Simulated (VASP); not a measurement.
# Si24H10CF3 in VASP: single point with PBE

Aim: the single point of Si24H10CF3 with PBE.

Program: VASP 6.6.1. These are calculated values, not measurements. Logs are shortened: lines on timing, memory, paths and dates and some standing lists are left out, and cuts for length are marked.

### Step 1. The cell of the first run

The cell holds a slab with vacuum, 38 atoms: a = 11.519 Å, b = 7.679 Å, c = 17.869 Å, α = 90.00°, β = 90.00°, γ = 60.00°.

### Step 2. Single point, PBE, collinear spin

The input, INCAR:

```
SYSTEM = Si24H10CF3
PREC     = Accurate       ! precision mode
ENCUT    = 520            ! plane-wave cutoff, eV
EDIFF    = 1E-6           ! SCF threshold, eV
ISMEAR   = 0              ! smearing method
SIGMA    = 0.05           ! smearing width, eV
LREAL    = Auto         
LASPH    = .TRUE.         ! aspherical terms in the spheres
NELM     = 200            ! most SCF steps
ALGO     = Normal         ! electronic algorithm
ISIF     = 2              ! what is computed and relaxed
LWAVE    = .FALSE.        ! write WAVECAR
LCHARG   = .FALSE.        ! write CHGCAR
ISPIN    = 2              ! spin polarisation
MAGMOM   = 0 0 0 0 0 0 0 0 0 0 0 0 0 0 0 0 0 0 0 0 0 0 0 0 0 0 0 0 0 0 0 0 0 0 1 0 0 0 ! initial moments
LORBIT   = 11             ! projections on sites
GGA      = PE             ! functional
NBANDS   = 94             ! bands
GGA_COMPAT= .FALSE.      
NELMDL   = -8
```

The input, KPOINTS:

```
Automatic mesh
0
G
  1 2 1
  0 0 0
```

The input, POSCAR:

```
Si24H10CF3
1.0
   11.5187690000      0.0000000000      0.0000000000
    3.8395900000      6.6503650000      0.0000000000
    0.0000000000      0.0000000000     17.8687650000
H Si C F
10 24 1 3
Direct
    0.1111111000      0.1666667000      0.0559636000
    0.4444444000      0.1666667000      0.0559636000
    0.7777778000      0.1666667000      0.0559636000
    0.1111111000      0.6666667000      0.0559636000
    0.4444444000      0.6666667000      0.0559636000
    0.7777778000      0.6666667000      0.0559636000
    0.6655855597     -0.0021262312      0.4420265344
   -0.0013224575      0.4994518657      0.4423645949
    0.3356727517      0.4963334708      0.4423496166
    0.6653280772      0.5015235576      0.4419644927
    0.1111111000      0.1666667000      0.1399089000
    0.4444444000      0.1666667000      0.1399089000
    0.7777778000      0.1666667000      0.1399089000
    0.1111111000      0.6666667000      0.1399089000
    0.4444444000      0.6666667000      0.1399089000
    0.7777778000      0.6666667000      0.1399089000
   -0.1112395097      0.3334598719      0.1827449435
    0.2219399937      0.3338628710      0.1828156246
    0.5554376077      0.3335029651      0.1827739489
   -0.1111705523      0.8335310480      0.1827893960
    0.2219730987      0.8333662821      0.1826563337
    0.5555221156      0.8334910051      0.1824875299
   -0.1121608148      0.3352493780      0.3147065623
    0.2217414384      0.3336900771      0.3149700838
    0.5556977115      0.3324035634      0.3145637652
   -0.1118983460      0.8316974408      0.3148240249
    0.2238116159      0.8304594021      0.3148589390
    0.5561767987      0.8320854196      0.3143279120
   -0.0001903247     -0.0000244264      0.3553873367
    0.3336682661     -0.0003451331      0.3531620033
    0.6659088048     -0.0000134795      0.3580393063
   -0.0000394455      0.4993660134      0.3584860994
    0.3342018662      0.4977586781      0.3583861731
    0.6656343197      0.5000887110      0.3579764668
    0.0012818218     -0.0016346869      0.4654723326
    0.0628048398     -0.1920904059      0.4942767407
    0.0672774874      0.0896477771      0.4944261878
   -0.1250625615      0.0963271654      0.4951911917
```

Potentials or basis: VASP PAW PBE potentials, release 64 (H, Si, C, F).

Started as:

```bash
> cat potpaw_PBE.64/H/POTCAR potpaw_PBE.64/Si/POTCAR potpaw_PBE.64/C/POTCAR potpaw_PBE.64/F/POTCAR > POTCAR
> mpirun -np 1 vasp_std > vasp.out
```

OUTCAR:

```text
SYSTEM = Si24H10CF3
   PREC = Accurate
   ENCUT = 520
   EDIFF = 1E-6
   ISMEAR = 0
   LREAL = Auto
   LASPH = .TRUE.
   NELM = 200
   ISIF = 2
   ISPIN = 2
   LORBIT = 11
   GGA = PE
   NELMDL = -8

 ion  position               nearest neighbor table
   1  0.111  0.167  0.056-  11 1.50
   2  0.444  0.167  0.056-  12 1.50
   3  0.778  0.167  0.056-  13 1.50
   4  0.111  0.667  0.056-  14 1.50
   5  0.444  0.667  0.056-  15 1.50
   6  0.778  0.667  0.056-  16 1.50
   7  0.666  0.998  0.442-  31 1.50
   8  0.999  0.499  0.442-  32 1.50
   9  0.336  0.496  0.442-  33 1.50
  10  0.665  0.502  0.442-  34 1.50
  11  0.111  0.167  0.140-   1 1.50  21 2.34  18 2.35  17 2.35
  12  0.444  0.167  0.140-   2 1.50  22 2.34  19 2.35  18 2.35
  13  0.778  0.167  0.140-   3 1.50  20 2.34  17 2.34  19 2.35
  14  0.111  0.667  0.140-   4 1.50  18 2.34  21 2.34  20 2.35
  15  0.444  0.667  0.140-   5 1.50  19 2.34  22 2.34  21 2.35
  16  0.778  0.667  0.140-   6 1.50  22 2.34  17 2.34  20 2.35
[... 11 lines left out ...]
  28  0.556  0.832  0.314-  30 2.33  34 2.34  31 2.35  22 2.36
  29  1.000  1.000  0.355-  35 1.97  23 2.35  26 2.35  27 2.35
  30  0.334  1.000  0.353-  24 2.32  27 2.32  28 2.33
  31  0.666  1.000  0.358-   7 1.50  25 2.34  28 2.35  26 2.35
  32  1.000  0.499  0.358-   8 1.50  26 2.34  23 2.34  24 2.35
  33  0.334  0.498  0.358-   9 1.50  25 2.34  24 2.35  27 2.35
  34  0.666  0.500  0.358-  10 1.50  28 2.34  25 2.34  23 2.35
  35  0.001  0.998  0.465-  36 1.37  37 1.37  38 1.37  29 1.97
  36  0.063  0.808  0.494-  35 1.37
  37  0.067  0.090  0.494-  35 1.37
  38  0.875  0.096  0.495-  35 1.37

  LATTYP: Found a simple monoclinic cell.
 ALAT       =     7.6791800344
 B/A-ratio  =     2.3269105451
 C/A-ratio  =     1.3228755546
 COS(beta)  =    -0.1889823052

  Lattice vectors:

 A1 = (   3.8395900000,   6.6503650000,   0.0000000000)
 A2 = (   0.0000000000,   0.0000000000,  17.8687650000)
 A3 = (   7.6791790000,  -6.6503650000,   0.0000000000)

Analysis of symmetry for initial positions (statically):
=====================================================================
 Subroutine PRICEL returns:
 Original cell was already a primitive cell.

 Routine SETGRP: Setting up the symmetry group for a
 simple monoclinic supercell.

 Subroutine GETGRP returns: Found  1 space group operations
 (whereof  1 operations were pure point group operations)
 out of a pool of  4 trial point group operations.

The static configuration has the point symmetry C_1 .

Analysis of symmetry for dynamics (positions and initial velocities):
=====================================================================
 Subroutine PRICEL returns:
 Original cell was already a primitive cell.

 Routine SETGRP: Setting up the symmetry group for a
 simple monoclinic supercell.

 Subroutine GETGRP returns: Found  1 space group operations
 (whereof  1 operations were pure point group operations)
 out of a pool of  4 trial point group operations.

The dynamic configuration has the point symmetry C_1 .

Analysis of structural, dynamic, and magnetic symmetry:
=====================================================================
 Subroutine PRICEL returns:
 Original cell was already a primitive cell.

 Routine SETGRP: Setting up the symmetry group for a
 simple monoclinic supercell.

 Subroutine GETGRP returns: Found  1 space group operations
 (whereof  1 operations were pure point group operations)
 out of a pool of  4 trial point group operations.

The overall configuration has the point symmetry C_1 .

 Subroutine INISYM returns: Found  1 space group operations
 (whereof  1 operations are pure point group operations),
 and found     1 'primitive' translations

----------------------------------------------------------------------------------------

                                     Primitive cell

  volume of cell :    1368.8192

  direct lattice vectors                    reciprocal lattice vectors
    11.518769000  0.000000000  0.000000000     0.086814832 -0.050122567  0.000000000
     3.839590000  6.650365000  0.000000000     0.000000000  0.150367687  0.000000000
     0.000000000  0.000000000 17.868765000     0.000000000  0.000000000  0.055963577

  length of vectors
    11.518769000  7.679180034 17.868765000     0.100245134  0.150367687  0.055963577
[... 119 lines left out ...]
   NGXF,Y,Z  is equivalent  to a cutoff of  25.98, 25.98, 26.05 a.u.
 SYSTEM =  Si24H10CF3
   PREC   = accura    normal or accurate (medium, high low for compatibility)
   ISTART =      0    job   : 0-new  1-cont  2-samecut
   ICHARG =      2    charge: 1-file 2-atom 10-const
   ISPIN  =      2    spin polarized calculation?
   LNONCOLLINEAR =      F non collinear calculations
   LSORBIT =      F    spin-orbit coupling
   LASPH  =      T    aspherical Exc in radial PAW
   ENCUT  =  520.0 eV  38.22 Ry    6.18 a.u.  21.42 14.28 33.22*2*pi/ulx,y,z
   NELM   =    200;   NELMIN=  2; NELMDL= -8     # of ELM steps
   EDIFF  = 0.1E-05   stopping-criterion for ELM
   LREAL  =      T    real-space projection
   EDIFFG = 0.1E-04   stopping-criterion for IOM
   NSW    =      0    number of steps for IOM
   IBRION =     -1    ionic relax: 0-MD 1-quasi-New 2-CG
   NFREE  =      0    steps in history (QN), initial steepest desc. (CG)
   ISIF   =      2    stress and relaxation
   ISYM   =      2    0-nonsym 1-usesym 2-fastsym
   POTIM  = 0.5000    time-step for ionic-motion
   TEBEG  =    0.0;   TEEND  =   0.0 temperature during run
   PSTRESS=    0.0 pullay stress
   NELECT =     131.0000    total number of electrons
   NUPDOWN=      -1.0000    fix difference up-down
   EMIN   =  10.00;   EMAX   =-10.00  energy-range for DOS
   EFERMI =   0.00;   METHOD = LEGACY
   ISMEAR =     0;   SIGMA  =   0.05  broadening in eV -4-tet -1-fermi 0-gaus
   EFERMI_NEDOS =   21; number of points for ismear=-14 and -15
   IALGO  =     38    algorithm
   IMIX   =      4    mixing-type and parameters
     AMIX     =   0.40;   BMIX     =  1.00
     AMIX_MAG =   1.60;   BMIX_MAG =  1.00
  volume/ion in A,a.u.               =      36.02       243.09
  Fermi-wavevector in a.u.,A,eV,Ry     =   0.748830  1.415084  7.629417  0.560746
  Thomas-Fermi vector in A             =   1.845209
   LORBIT       =     11    0 simple, 1 ext, 2 COOP (PROOUT), +10 PAW based schemes
   GGA     = PE    functional components
   LHFCALC =     F    Hartree Fock is set to
   AEXX    =    0.0000 exact exchange contribution
   IVDW    =     0    specifies the selected vdW correction
   LEPSILON=     F    determine dielectric tensor
   LRPA    =     F    only Hartree local field effects (RPA)
 spin polarized calculation
 Gauss-broadening in eV      SIGMA  =   0.05
  energy-cutoff  :      520.00
  volume of cell :     1368.82
 maximum number of plane-waves:     36870
 NGX is ok and might be reduce to    90
   NGX = 43   NGY = 29   NGZ = 67

 number of electron     130.9999991 magnetization       1.0000142

 Free energy of the ion-electron system (eV)
  ---------------------------------------------------
  ext. energy  EPLUGINS =         0.00000000
  ---------------------------------------------------
  free energy    TOTEN  =      -181.35127482 eV

  energy without entropy =     -181.35127482  energy(sigma->0) =     -181.35127482

 E-fermi :  -0.8047     XC(G=0):  -4.5963

 val. band max:       -1.0311721696   @ k =   0.0000   0.0000   0.0000
 cond. band min:      -0.2370398759   @ k =   0.0000   0.0000   0.0000
 fundamental gap:      0.7941322936
 Fermi energy:        -0.8047251023

 spin component 1

 k-point     1 :       0.0000    0.0000    0.0000
  band No.  band energies     occupation
      1     -28.8197      1.00000
      2     -26.6247      1.00000
      3     -26.6224      1.00000
      4     -13.4401      1.00000
      5     -12.3176      1.00000
      6     -11.3092      1.00000
[... 149 lines left out ...]
     76       2.0017      0.00000
     77       2.1474      0.00000
 Fermi energy:        -0.8047251023

 spin component 2

 k-point     1 :       0.0000    0.0000    0.0000
  band No.  band energies     occupation
      1     -28.8188      1.00000
      2     -26.6240      1.00000
      3     -26.6210      1.00000
      4     -13.4394      1.00000
      5     -12.2902      1.00000
      6     -11.3007      1.00000
[... 149 lines left out ...]
     76       2.0344      0.00000
     77       2.1653      0.00000
 [bands above 77 left out]

------------------------ aborting loop because EDIFF is reached ----------------------------------------

  FORCE on cell =-STRESS in cart. coord.  units (eV):
  Direction    XX          YY          ZZ          XY          YZ          ZX
  --------------------------------------------------------------------------------------
  -------------------------------------------------------------------------------------
  Total       14.8755233      5.3753364      0.2286694      0.7406503     -0.0621588     -0.0005169
  in kB       17.4115224      6.2917310      0.2676532      0.8669173     -0.0727557     -0.0006050
  external PRESSURE =       7.9903022 kB  Pullay stress =       0.0000000 kB

 VOLUME and BASIS-vectors are now :
 -----------------------------------------------------------------------------
  energy-cutoff  :      520.00
  volume of cell :     1368.82
      direct lattice vectors                 reciprocal lattice vectors
    11.518769000  0.000000000  0.000000000     0.086814832 -0.050122567  0.000000000
     3.839590000  6.650365000  0.000000000     0.000000000  0.150367687  0.000000000
     0.000000000  0.000000000 17.868765000     0.000000000  0.000000000  0.055963577

 POSITION                                       TOTAL-FORCE (eV/Angst)
 -----------------------------------------------------------------------------------
      1.91979      1.10839      1.00000         0.000155     -0.001073     -0.042295
      5.75938      1.10839      1.00000        -0.006680      0.009752     -0.048178
      9.59897      1.10839      1.00000         0.005874      0.001970     -0.048092
      3.83959      4.43358      1.00000        -0.015800      0.022392     -0.065922
      7.67918      4.43358      1.00000        -0.008962      0.009051     -0.047788
     11.51877      4.43358      1.00000         0.027829     -0.007751     -0.058250
[... 30 lines left out ...]
      1.11916      0.59619      8.83479         0.281990      0.153061      0.130048
     10.44806      0.64061      8.84846        -0.270357      0.161832      0.132518
 -----------------------------------------------------------------------------------
    total drift:                                0.002222      0.009895     -0.004411

  FREE ENERGIE OF THE ION-ELECTRON SYSTEM (eV)
  ---------------------------------------------------
  free  energy   TOTEN  =      -181.3512748248 eV

  energy  without entropy=     -181.3512748247  energy(sigma->0) =     -181.35127482

 total charge

# of ion       s       p       d       tot
------------------------------------------
    1        0.558   0.014   0.000   0.571
    2        0.558   0.014   0.000   0.572
    3        0.558   0.014   0.000   0.572
    4        0.558   0.014   0.000   0.572
    5        0.558   0.014   0.000   0.572
    6        0.558   0.014   0.000   0.572
[... 30 lines left out ...]
   37        1.752   4.365   0.000   6.118
   38        1.752   4.365   0.000   6.118
--------------------------------------------------
tot         29.352  37.979   0.000  67.331

 magnetization (x)

# of ion       s       p       d       tot
------------------------------------------
    1        0.001  -0.000   0.000   0.001
    2        0.001  -0.000   0.000   0.001
    3        0.000   0.000   0.000   0.000
    4        0.004   0.000   0.000   0.004
    5        0.001  -0.000   0.000   0.001
    6        0.002   0.000   0.000   0.002
[... 30 lines left out ...]
   37        0.000   0.001   0.000   0.001
   38        0.000   0.000   0.000   0.000
--------------------------------------------------
tot          0.064   0.272   0.000   0.336
```

It took 52 min on 1 thread of Oxide Virtual Turin-like, shared host; peak memory 2 GiB.

What came out:

```yaml
Free_energy: -181.3513 eV
Largest_force: 0.396 eV/Å
Band_gap_on_the_k_mesh: 0.79 eV
Net_moment: 1.00 μB per cell
Site_moments: H +0.00, -0.00 (each value once); Si -0.00, +0.00, +0.02, +0.01, +0.24 (each value once); C -0.00; F +0.00 μB
Valence_electrons_inside_the_program's_atomic_spheres: H 0.57; Si 1.71, 1.72, 1.70, 1.67 (each value once); C 2.32; F 6.12
```

Forces on the atoms (eV/Å):
```
H    0.000 -0.001 -0.042
H   -0.007  0.010 -0.048
H    0.006  0.002 -0.048
H   -0.016  0.022 -0.066
H   -0.009  0.009 -0.048
H    0.028 -0.008 -0.058
H    0.001  0.000 -0.007
H    0.001  0.000 -0.007
H   -0.001  0.000 -0.007
H    0.000 -0.001 -0.007
Si   0.014  0.002  0.104
Si  -0.004  0.004  0.076
Si  -0.013 -0.004  0.059
Si  -0.029 -0.010 -0.008
Si   0.003 -0.016  0.076
Si   0.026 -0.011  0.017
Si  -0.001 -0.002  0.001
Si   0.000  0.000  0.000
Si  -0.001  0.000  0.001
Si   0.002  0.000  0.000
Si  -0.003  0.000  0.001
Si   0.000  0.000  0.000
Si   0.000  0.002  0.000
Si   0.001  0.000 -0.001
Si   0.000 -0.001  0.000
Si  -0.001  0.001  0.000
Si   0.001  0.001  0.000
Si   0.002 -0.002  0.000
Si   0.000 -0.001 -0.010
Si   0.001 -0.001  0.000
Si   0.000  0.000  0.006
Si   0.000  0.000  0.007
Si  -0.001  0.001  0.006
Si   0.002  0.000  0.006
C   -0.008  0.012 -0.396
F   -0.005 -0.323  0.131
F    0.282  0.153  0.130
F   -0.270  0.162  0.133
```

Caveat: the k points lie up to 0.57 Å⁻¹ apart; there is no dipole correction, which matters where the two faces differ.
